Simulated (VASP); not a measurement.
These are LDA (Ceperley-Alder, Perdew-Zunger), VASP's LDA PAW potentials (set 64) (plane waves; VASP) values and carry that method's errors.

Input for VASP

File POSCAR:
```
Ag2O
1.0
  4.4315074929   0.0000000000   0.0000000000
  0.0000000000   4.4315074929   0.0000000000
  0.0000000000   0.0000000000   4.4315074929
Ag O
4 2
Cartesian
  3.3236306197   1.1078768732   3.3236306197
  1.1078768732   3.3236306197   3.3236306197
  3.3236306197   3.3236306197   1.1078768732
  1.1078768732   1.1078768732   1.1078768732
  4.4315074929   0.0000000000   4.4315074929
  2.2157537464   2.2157537464   2.2157537464
```

### INCAR
```
! general
SYSTEM  = Ag2O
PREC    = Accurate
ENCUT   = 620   ! plane-wave cut-off (eV)
LREAL   = .FALSE.
LASPH   = .TRUE.   ! aspherical one-centre terms

! electronic loop
EDIFF   = 1E-6   ! SCF stop (eV)
NELM    = 100   ! most electronic steps
ALGO    = Normal
LMAXMIX = 4   ! l cut-off of mixed one-centre charges

! smearing
ISMEAR  = 0   ! Gaussian
SIGMA   = 0.05   ! width (eV)

! ions
IBRION  = 2   ! conjugate gradients
NSW     = 40   ! most ionic steps
ISIF    = 3
EDIFFG  = -0.02   ! ionic stop
PSTRESS = 200   ! kbar

! output
LWAVE   = .FALSE.
LCHARG  = .FALSE.
```

KPOINTS:
```
K-points
0
G
 5 5 5
0 0 0
```

POTCAR, in this order: Ag O (LDA.64 set). Program: vasp_std.

The run wrote:

OSZICAR:
```
       N       E                     dE             d eps       ncg     rms          rms(c)
DAV:   1     0.454284878481E+03    0.45428E+03   -0.32899E+04   660   0.194E+03
DAV:   2    -0.552991019109E+01   -0.45981E+03   -0.44674E+03   724   0.423E+02
DAV:   3    -0.299782408876E+02   -0.24448E+02   -0.24260E+02   756   0.985E+01
DAV:   4    -0.302498128579E+02   -0.27157E+00   -0.27126E+00   727   0.110E+01
DAV:   5    -0.302517753945E+02   -0.19625E-02   -0.19619E-02   766   0.919E-01    0.339E+01
DAV:   6    -0.261618085656E+02    0.40900E+01   -0.22479E+01   790   0.392E+01    0.187E+01
DAV:   7    -0.260229749204E+02    0.13883E+00   -0.20114E+00   696   0.122E+01    0.127E+01
DAV:   8    -0.260651214288E+02   -0.42147E-01   -0.96846E-01   710   0.531E+00    0.361E+00
DAV:   9    -0.259779021502E+02    0.87219E-01   -0.25121E-01   818   0.343E+00    0.105E+00
DAV:  10    -0.259764580257E+02    0.14441E-02   -0.52692E-02   689   0.130E+00    0.270E-01
DAV:  11    -0.259763612035E+02    0.96822E-04   -0.61482E-04   693   0.170E-01    0.109E-01
DAV:  12    -0.259763475952E+02    0.13608E-04   -0.16783E-04   734   0.753E-02    0.894E-02
DAV:  13    -0.259763473071E+02    0.28806E-06   -0.68658E-06   649   0.231E-02
   1 F= -.15112745E+02 E0= -.15112745E+02  d E =-.151127E+02
```

File OUTCAR:
```
------------------------ aborting loop because EDIFF is reached ----------------------------------------
  FORCE on cell =-STRESS in cart. coord.  units (eV):
  Direction    XX          YY          ZZ          XY          YZ          ZX
  --------------------------------------------------------------------------------------
  Total       10.8733066     10.8733066     10.8733066     -0.0000000     -0.0000000      0.0000000
  in kB      200.1786477    200.1786477    200.1786477     -0.0000000     -0.0000000      0.0000000
  external PRESSURE =       0.1786477 kB  Pullay stress =     200.0000000 kB
  volume of cell :       87.03
      direct lattice vectors                 reciprocal lattice vectors
     4.431507493  0.000000000  0.000000000     0.225656845  0.000000000  0.000000000
     0.000000000  4.431507493  0.000000000     0.000000000  0.225656845  0.000000000
     0.000000000  0.000000000  4.431507493     0.000000000  0.000000000  0.225656845
  FREE ENERGIE OF THE ION-ELECTRON SYSTEM (eV)
  ---------------------------------------------------
  free  energy   TOTEN  =       -25.9763473071 eV

  energy  without entropy=      -25.9763473071  energy(sigma->0) =      -25.97634731
  enthalpy is  TOTEN    =       -15.1127445375 eV   P V=       10.8636027696

 reached required accuracy - stopping structural energy minimisation
```
(Selected blocks of OUTCAR.)

**OUTCAR**
```
 val. band max:        7.1049605083   @ k =   0.0000   0.0000   0.0000

 cond. band min:       7.5517313178   @ k =   0.0000   0.0000   0.0000


 Fermi energy:         7.3146182642

 k-point     1 :       0.0000    0.0000    0.0000
  band No.  band energies     occupation
      1     -13.5402      2.00000
      2     -12.3074      2.00000
      3      -1.9550      2.00000
      4      -1.9550      2.00000
      5      -1.9550      2.00000
      6       0.8244      2.00000
      7       1.4435      2.00000
      8       1.4435      2.00000
      9       1.7186      2.00000
     10       1.7186      2.00000
     11       1.7186      2.00000
     12       1.9261      2.00000
     13       1.9261      2.00000
     14       1.9261      2.00000
     15       3.0736      2.00000
     16       3.0736      2.00000
     17       3.3095      2.00000
     18       3.3095      2.00000
     19       3.3095      2.00000
     20       3.5957      2.00000
     21       3.5957      2.00000
     22       3.5957      2.00000
     23       3.9010      2.00000
     24       3.9010      2.00000
     25       3.9010      2.00000
     26       7.1050      2.00000
     27       7.1050      2.00000
     28       7.1050      2.00000
     29       7.5517      0.00000
     30       8.1607      0.00000
     31       8.1607      0.00000
     32      15.1916      0.00000
     33      15.1916      0.00000

 k-point     2 :       0.2000    0.0000    0.0000
  band No.  band energies     occupation
      1     -13.4339      2.00000
      2     -12.4392      2.00000
      3      -1.7843      2.00000
      4      -1.7843      2.00000
      5      -1.6984      2.00000
      6       0.8729      2.00000
      7       0.8908      2.00000
      8       0.8908      2.00000
      9       1.1135      2.00000
     10       1.5850      2.00000
     11       1.7886      2.00000
     12       2.0733      2.00000
     13       2.3692      2.00000
     14       2.3692      2.00000
     15       3.1253      2.00000
...
```

The compound is Ag2O in the cuprite structure. It was relaxed first under an external pressure of 20 GPa.
